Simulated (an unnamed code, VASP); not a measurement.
# Mo2N in two plane-wave programs

Wanted: the spread between two codes on one cell, functional and k mesh. The cell is taken from a series of runs on this material, whose earlier steps may have relaxed, scaled, displaced or heated it; both programs get it as it stands.

Program: the unnamed code. Level of theory: plane waves, with VASP 6.6.1 beside it; PBE. Results are calculated unless marked as measured.

## (1) The structure

The cell holds 3 atoms: 1 N and 2 Mo. Its edges and angles: a = 2.801 Å, b = 2.822 Å, c = 28.600 Å, α = 90.0°, β = 90.0°, γ = 119.8°. Vacuum lies along c.

## (2) the unnamed code: zone-centre phonons, PBE

The unnamed code runs on its PAW soft_1 files.

Second derivatives magnify differences that forces hide, and they need a tight electronic threshold.

input.yaml reads:

```yaml
crystal:
  lattice:
    - [2.8011454422, 0.0, 0.0]
    - [-1.4005727211, 2.4501217438, 0.0]
    - [0.0, 0.0, 28.6]
  atoms:
    - { symbol: "N", position: [0.0, 0.0, 0.3496503497] }
    - { symbol: Mo, position: [0.3317233329, 0.6634466658, 0.3976977423] }
    - { symbol: Mo, position: [0.6682766671, 0.3365533342, 0.301602957] }
  periodic: [true, true, false]
kpoints:
  mp_grid: { grid: [18, 18, 1] }
hamiltonian:
  xc: pbe
  pseudopotentials: { kind: paw, paw: { folder: soft_1 } }
scf:
  occupations: { method: methfessel_paxton, width: 0.2 }
output:
  eigenvalues: true
phonons:
  method: dfpt
```

Run with:

```
$ dft run input.yaml --threads 4 --pin off --max-ram 16384MiB --backend cpu --events-out ev --progress --plain --runs-dir out
```

Numbers of over 12 decimals in the logs are rounded to 6 here.

Output:

```text
Warning: crystal.symmetry: narrowed to the stabiliser of the run's FFT grids — unitary ops 4 → 2. A phonons.method: dfpt run fills in the rows of the dynamical matrix that it does not solve by its symmetry operations, which is exact only for operations that map its FFT grids onto themselves: filled in by any other, the frequencies could depend on the order in which like atoms are typed, or, by more than the grids' own error, on where the crystal sits among the grids' points. Excluded: 2 operations. The run can therefore solve more perturbations, solve them on more k-points, or both, and cost more. [rest of the remark cut]
Engine: dft, aarch64-unknown-linux-gnu
Pseudopotentials: kind: paw
Pseudopotential: N, paw, valence charge 5, recommended cutoff 420 eV (normal), soft_1/N.paw
Pseudopotential: Mo, paw, valence charge 14, recommended cutoff 420 eV (normal), soft_1/Mo.paw
Functional definition: PBE
  parameter kappa = 0.804
  parameter beta = 0.066725
  exchange = pbe_x(kappa = kappa, mu = beta*pi^2/3)
  correlation = pbe_c(beta = beta)
Crystal: 3 atoms, lattice volume = 196.286 Å³
Basis set: ecut = 420 eV, 3883 PW (Γ), exchange–correlation on 40×40×384 points (8 copies of the dense FFT grid, shifted against one another)
Bands: 21, of which v1, the nominal top of the filled ones, is band 17 counted from 1 (16 counted from 0)
Symmetry: 4 space group operations
k-points: 91 of 324 (irreducible under 2 space group operations, time reversal used)
Non-local potential: N, projectors of the file, l = 0: 2, l = 1: 2, l = 2: 1
Non-local potential: Mo, projectors of the file, l = 0: 3, l = 1: 2, l = 2: 2, l = 3: 1
PAW form: soft (Blöchl's): semilocal exchange-correlation on the pseudo side does not see the compensation charge
PAW one-centre angular grid: N, 110 points (default); XC on 64 Gauss nodes
PAW one-centre angular grid: Mo, 590 points (default); XC on 64 Gauss nodes
Initial density: superposition of atomic densities (neutral atoms: chi_scale 0, normalization atom)
Initial wavefunctions: pseudopotential atomic-orbital guess
Functional: x = pbe(κ = 0.804, μ = 0.219515), c = pbe(β = 0.066725)
SCF iter   1: F=—  HF=-10297.608816 eV  |F-HF|=—  |Δ(HF+E_count)|=         —  Δρ=7.68e-2  dr2=1.58e1  ethr=3.10e-3  ⟨swp⟩=12.6  Hψ=34175  notcnv=0
automatic band count: the SCF goes on with 25 bands, as 21 were too few: they end inside the smearing window of the response
preconditioner: auto → LDOS  [metal: Δε(μ)=0.023 eV  Ē_g=9.840 eV  σ=0.200 eV  W_gap=0.10  n_scr=18 (ndim 8)  ℏωp=10.9 eV  f_vac=0.734  D(μ)=2.13/eV (n_scr^D=12)  β→1.0]
SCF iter   2: F=—  HF=-10294.922630 eV  |F-HF|=—  |Δ(HF+E_count)|=    2.69e0  S|Δr|=    0.00e0  Δρ=5.26e-2  dr2=5.36e0  ethr=3.10e-3  ⟨swp⟩=5.1  Hψ=7963  notcnv=0  defer=163
SCF iter   3: F=—  HF=-10293.917891 eV  |F-HF|=—  |Δ(HF+E_count)|=    1.00e0  S|Δr|=    0.00e0  Δρ=7.82e-3  dr2=1.63e-1  ethr=3.10e-3  ⟨swp⟩=3.6  Hψ=6375  notcnv=0  defer=150
SCF iter   4: F=—  HF=-10293.894226 eV  |F-HF|=—  |Δ(HF+E_count)|=   2.37e-2  S|Δr|=    0.00e0  Δρ=1.44e-3  dr2=3.76e-3  ethr=4.95e-4  ⟨swp⟩=3.4  Hψ=5368  notcnv=0  defer=161
SCF iter   5: F=—  HF=-10293.893582 eV  |F-HF|=—  |Δ(HF+E_count)|=   6.43e-4  S|Δr|=    0.00e0  Δρ=4.18e-4  dr2=2.84e-4  ethr=1.14e-5  ⟨swp⟩=4.4  Hψ=5294  notcnv=0  defer=161
SCF iter   6: F=—  HF=-10293.893693 eV  |F-HF|=—  |Δ(HF+E_count)|=   1.11e-4  S|Δr|=    0.00e0  Δρ=1.14e-4  dr2=2.67e-5  ethr=8.60e-7  ⟨swp⟩=3.6  Hψ=4592  notcnv=0  defer=161
SCF iter   7: F=—  HF=-10293.893698 eV  |F-HF|=—  |Δ(HF+E_count)|=   5.01e-6  S|Δr|=    0.00e0  Δρ=3.24e-5  dr2=4.50e-6  ethr=8.08e-8  ⟨swp⟩=4.0  Hψ=5009  notcnv=0  defer=161
SCF iter   8: F=—  HF=-10293.893699 eV  |F-HF|=—  |Δ(HF+E_count)|=   4.43e-7  S|Δr|=    0.00e0  Δρ=1.23e-5  dr2=5.24e-7  ethr=1.36e-8  ⟨swp⟩=3.8  Hψ=4515  notcnv=0  defer=161
SCF iter   9: F=—  HF=-10293.893846 eV  |F-HF|=—  |Δ(HF+E_count)|=   1.47e-4  S|Δr|=    0.00e0  Δρ=5.97e-6  dr2=1.78e-7  ethr=1.59e-9  ⟨swp⟩=4.2  Hψ=5318  notcnv=0  defer=161
SCF iter  10: F=—  HF=-10293.893846 eV  |F-HF|=—  |Δ(HF+E_count)|=   7.72e-9  S|Δr|=    0.00e0  Δρ=1.53e-6  dr2=8.89e-9  ethr=5.39e-10  ⟨swp⟩=3.5  Hψ=3532  notcnv=0  defer=161
SCF iter  11: F=—  HF=-10293.893846 eV  |F-HF|=—  |Δ(HF+E_count)|=   3.21e-8  S|Δr|=    0.00e0  Δρ=3.21e-7  dr2=1.58e-10  ethr=2.69e-11  ⟨swp⟩=3.8  Hψ=4872  notcnv=0  defer=161
SCF iter  12: F=-10293.893846 eV  HF=-10293.893846 eV  |F-HF|=1.56e-10  |Δ(HF+E_count)|=   1.93e-9  S|Δr|=    0.00e0  Δρ=6.85e-8  dr2=7.26e-12  ethr=1.00e-12  ⟨swp⟩=24.1  Hψ=24408  notcnv=0
SCF 1 converged in 12 iterations: F = -10293.893846 eV  dr2 = 7.26e-12
  greatest PAW one-centre occupation: 0.999 electrons in one spin orbital (limit 2), on the Mo atom at site 2 (counted from 0), in its partial waves of l = 0
DFPT response loops at Γ: preconditioner auto → none (partly filled bands, converged f_vac=0.741); β = 0.50; Broyden in place of MSR1
SCF converged after 12 iterations
Stability not checked: this state was not tested for a lower state beside it, because cold or Methfessel-Paxton smearing, or corrected tetrahedra, fill the levels in a way that the test cannot read (fill_not_monotonic; see scf.lower_state_search)
Free energy (F): -10293.893846 eV
Harris-Foulkes:  -10293.893846 eV  (|F-HF|=1.56e-10)
Internal energy: -10293.890877 eV  (E = F + TS)
E sigma→0 (E₀):  -10293.893104 eV
Entropy (-TS):   -0.002969 eV (-0.990 meV/atom)
Fermi energy:    -5.025539 eV
--- Per-component energies (eV) ---
  E_band       = -927.688035
  E_kinetic    = 970.631939
  E_local      = -82156.166785  (includes V_loc(G=0)·N_el)
  E_nonlocal   = 333.051231
  E_hartree    = 40387.593489
  E_xc         = -409.140719
  E_vxc        = -511.120275  (∫ρ·V_xc dr)
  E_paw        = -6551.597001  (= ΣΔE_a)
  E_vpaw       = -339.272092  (= ΣTr[D̂ρ^β])
  E_aug_tail   = 0.000995  (compensation charges beyond the density's cutoff)
  E_ewald      = 37131.735976
  E_smearing   = -0.002969  (= −TS)
  E_closure    = -0.000000  (closes the sum)
  Σ components = -10293.893846   (vs F -10293.893846, Δ=0.00e0)
--- Band table (eV; the first three rows and the last of 91) ---
  k-point 0: bands = [... 13 lower, -6.3701, -6.1769, -6.0909, -5.9289, -5.3523, -4.7003, -4.5344, -4.2745, ... 4 higher]
  k-point 1: bands = [... 13 lower, -6.6103, -6.0802, -6.0285, -5.9802, -5.4244, -4.8134, -4.6543, -4.0847, ... 4 higher]
  k-point 2: bands = [... 13 lower, -7.0557, -6.2775, -5.9460, -5.7951, -5.3330, -4.8589, -4.7622, -3.8846, ... 4 higher]
  k-point 90: bands = [... 13 lower, -6.9378, -6.5842, -6.1856, -4.9273, -3.8117, -3.4401, -2.3820, -2.1799, ... 4 higher]
  ° read free of the cell's end (the report's vacuum.weakly_bound_levels)
--- Phonons (Γ-DFPT): 9 representative perturbations + reference, on 91 of 324 k-points (Σ response iterations 47) ---
  ASR residual: 8.786e-5 → 0.000e0 eV/Å²; symmetrization residual: 6.616e-6 eV/Å²
  The last average, over the group as it would stand without the narrowing to the FFT grids, took up to 1.546e-6 eV/Å² of the zone centre's force constants
  ASR residual per site (eV/Å²): 8.79e-5 5.27e-5 5.25e-5
  Γ frequencies (cm⁻¹): 0.00 0.00 0.00 119.87 125.80 176.39 224.65 241.58 600.89
  non-analytic LO–TO correction: not included (Born effective charges unavailable; polar crystals: no LO–TO splitting at Γ)
```

The job ended after 2.1 min (4 threads of Arm Neoverse V1, shared host; peak memory 1.4 GiB).

(Part 1 of 2 ends here.)

[Lines on the potential files, build, host, timing and source positions are cut from VASP's logs without a mark.]

[Logs are printed without paths, hosts, clocks, repeated set-up lines and the standing remarks that a program may print on its own settings, such as how far it seeks lower states.]

[Hosts, paths, dates, database ids (printed as entryN), source tags and the programs' standing remarks are cut or masked in the printed files.]

[VASP runs that did not converge can be left out without a line of their own.]
